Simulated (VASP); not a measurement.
Method: PBEsol GGA, VASP's PBE PAW potentials (set 64) (plane waves; VASP). For the alloy's cell: Settings: 400 eV cut-off, 8×8×2 Γ-centred mesh, tetrahedra with Blöchl corrections, potentials Ga_d P As.

```tsv
end member	E (eV/atom)	V (Å³/atom)	gap (eV)
GaAs (zinc blende)	-4.5444	22.63	0.44
GaP (zinc blende)	-4.9607	20.04	1.45
```

An ordered cell with a fraction 0.50 of the second end member relaxes to

```
CELL_PARAMETERS angstrom
      0.00000     2.77329     2.77329
      2.77329     0.00000     2.77329
     11.08669    11.08669     0.00649
ATOMIC_POSITIONS crystal
  Ga 0.99012 0.99012 0.00741
  Ga 0.99983 0.99983 0.25012
  Ga 0.00984 0.00984 0.49262
  Ga 0.00014 0.00014 0.74989
  P  0.24565 0.24565 0.06576
  P  0.25495 0.25495 0.30879
  As 0.25437 0.25437 0.55922
  As 0.24508 0.24508 0.81619
```

Q: Estimate the mixing energy, the deviation from a linear volume and the gap.

A: Its energy is -4.7415 eV/atom, so the mixing energy is 11 meV/atom. The volume of 21.31 Å³/atom lies -0.1 % from the linear mean. The gap is 0.97 eV against a linear mean of 0.95 eV. This small difference isn't the bowing of one band edge: the gap is direct at Γ in GaAs and in this ordered cell, but indirect in GaP, whose direct gap at Γ is 1.83 eV. The direct gap at Γ thus lies below its own linear mean.
